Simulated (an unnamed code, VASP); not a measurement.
# KGaH6: VASP beside the unnamed code

```
CELL_PARAMETERS angstrom
5.00320 0.00000 0.00000
0.00000 5.00320 0.00000
0.00000 0.00000 5.00320
ATOMIC_POSITIONS crystal
K 0.00000 0.00000 0.00000
Ga 0.50000 0.50000 0.50000
H 0.00000 0.50000 0.92189
H 0.50000 0.07811 0.00000
H 0.92189 0.00000 0.50000
H 0.00000 0.50000 0.07811
H 0.50000 0.92189 0.00000
H 0.07811 0.00000 0.50000
```

Change from the starting cell: species swapped into the Nb6PdRh type (Pm-3, No. 200).

Alike in both runs: functional PBE; k mesh 4 × 4 × 4; occupations gaussian, width 0.1 eV; no spin polarisation.

The unnamed code relaxed the structure, and its values are those at the end. VASP's run is a single point on that final structure, the one shown.

|  | VASP | unnamed code |
| --- | --- | --- |
| version | VASP 6.6.1 | unnamed code |
| potentials or method | VASP PAW PBE potentials, release 64 (K_sv, Ga_d, H) | scalar-relativistic, plane waves, PAW |
| plane-wave cutoff (eV) | 520 | 420 |
| valence electrons in the cell | 28 | 28 |

The unnamed code gave:

```
gap on the k mesh at the Fermi level (eV) : none
pressure (GPa)                            : 0.1
rms of the force components (eV/Å)        : 0.004
```

Q: Which values does VASP return?

A: gap on the k mesh at the Fermi level (eV): none; pressure (GPa): 0.0; rms of the force components (eV/Å): 0.007.

A gap of «none» marks a metal or a gap that the smearing closes. The functional is the same, so the differences come from potentials, cutoffs and numerics.

Run times:

- unnamed code: 28 s of wall time on 1 thread of an Arm Neoverse V2, started by `dft run input.yaml --threads 1 --pin off --max-ram 2048MiB --backend cpu --events-out ev --progress --plain --runs-dir out`.

Each time is that of a single run on a host shared with other jobs, which can slow it. The unnamed code's time covers its whole relaxation, of 15 steps. The unnamed code was a development build. These times show the scale of the cost.
